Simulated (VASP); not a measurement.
Method: LDA (Ceperley-Alder, Perdew-Zunger), VASP's LDA PAW potentials (set 64) (plane waves; VASP).

A VASP calculation is set up with these files.

File POSCAR:
```
InAs
4.3489010
  0.0000000000   0.7071067964   0.7071067964
  0.7071067964   0.0000000000   0.7071067964
  0.7071067964   0.7071067964   0.0000000000
In As
1 1
Direct
  0.0000000000   0.0000000000   0.0000000000
  0.2500000000   0.2500000000   0.2500000000
```

### INCAR
```
NELM=100   ! most electronic steps
LREAL=F
LMAXMIX=4
PREC=Accurate
LORBIT=11
LWAVE=T
ISMEAR=0
LCHARG=F
SIGMA=0.05   ! width (eV)
SYSTEM=InAs
ALGO=Normal
LASPH=T
ISIF=2   ! forces and stress, cell fixed
EDIFF=1E-7   ! SCF stop (eV)
ENCUT=400
```

### KPOINTS
```
Automatic mesh
0
Gamma
12 12 12
0 0 0
```

### KPOINTS_OPT
```
k-points along high-symmetry lines
16
Line-mode
Reciprocal
  0.000000   0.000000   0.000000 ! GAMMA
 -0.500000  -0.500000   0.000000 ! X

 -0.500000  -0.500000   0.000000 ! X
 -0.375000  -0.375000   0.250000 ! U

 -0.375000   0.000000   0.375000 ! K
  0.000000   0.000000   0.000000 ! GAMMA

  0.000000   0.000000   0.000000 ! GAMMA
  0.000000   0.000000   0.500000 ! L

  0.000000   0.000000   0.500000 ! L
 -0.500000  -0.250000   0.250000 ! W

 -0.500000  -0.250000   0.250000 ! W
 -0.500000  -0.500000   0.000000 ! X
```

POTCAR, in this order: In_d As (LDA.64 set). Program: vasp_std.

Output of the run:

OSZICAR:
```
       N       E                     dE             d eps       ncg     rms          rms(c)
DAV:   1     0.104342635645E+03    0.10434E+03   -0.72701E+03  1897   0.121E+03
DAV:   2    -0.170203036388E+01   -0.10604E+03   -0.10307E+03  1962   0.295E+02
DAV:   3    -0.909080501197E+01   -0.73888E+01   -0.73447E+01  2450   0.862E+01
DAV:   4    -0.928208173801E+01   -0.19128E+00   -0.19117E+00  2147   0.160E+01
DAV:   5    -0.929000964072E+01   -0.79279E-02   -0.79277E-02  2675   0.275E+00    0.429E+00
DAV:   6    -0.903375522754E+01    0.25625E+00   -0.43382E-01  2812   0.120E+01    0.240E+00
DAV:   7    -0.900039622668E+01    0.33359E-01   -0.11834E-01  2485   0.318E+00    0.653E-01
DAV:   8    -0.899692680407E+01    0.34694E-02   -0.10536E-02  2394   0.147E+00    0.199E-01
DAV:   9    -0.899679827032E+01    0.12853E-03   -0.88080E-04  2297   0.383E-01    0.115E-01
DAV:  10    -0.899682323967E+01   -0.24969E-04   -0.93154E-05  2943   0.125E-01    0.725E-02
DAV:  11    -0.899682891979E+01   -0.56801E-05   -0.39615E-05  2717   0.120E-01    0.743E-02
DAV:  12    -0.899682499665E+01    0.39231E-05   -0.78994E-06  2139   0.304E-02    0.108E-02
DAV:  13    -0.899682497712E+01    0.19529E-07   -0.83577E-07  2342   0.591E-03
   1 F= -.89968250E+01 E0= -.89968004E+01  d E =-.492426E-04
       N       E                     dE             ncg
       N       E                     dE             ncg
```

OUTCAR:
```
------------------------ aborting loop because EDIFF is reached ----------------------------------------
  FORCE on cell =-STRESS in cart. coord.  units (eV):
  Direction    XX          YY          ZZ          XY          YZ          ZX
  --------------------------------------------------------------------------------------
  Total       -1.1276398     -1.1276398     -1.1276398      0.0000000      0.0000000     -0.0000000
  in kB      -31.0639992    -31.0639992    -31.0639992      0.0000000      0.0000000     -0.0000000
  external PRESSURE =     -31.0639992 kB  Pullay stress =       0.0000000 kB
  volume of cell :       58.16
      direct lattice vectors                 reciprocal lattice vectors
     0.000000000  3.075137454  3.075137454    -0.162594358  0.162594358  0.162594358
     3.075137454  0.000000000  3.075137454     0.162594358 -0.162594358  0.162594358
     3.075137454  3.075137454  0.000000000     0.162594358  0.162594358 -0.162594358
  FREE ENERGIE OF THE ION-ELECTRON SYSTEM (eV)
  ---------------------------------------------------
  free  energy   TOTEN  =        -8.9968249771 eV

  energy  without entropy=       -8.9967757345  energy(sigma->0) =       -8.99680036

 total charge

# of ion       s       p       d       tot
------------------------------------------
    1        0.866   0.696   9.878  11.439
    2        1.235   1.528   0.020   2.782
--------------------------------------------------
tot          2.101   2.224   9.898  14.222
```
(Selected blocks of OUTCAR.)

The compound is InAs in the zinc blende structure. This cell is one point of a volume scan, at 1.06 of the reference volume.
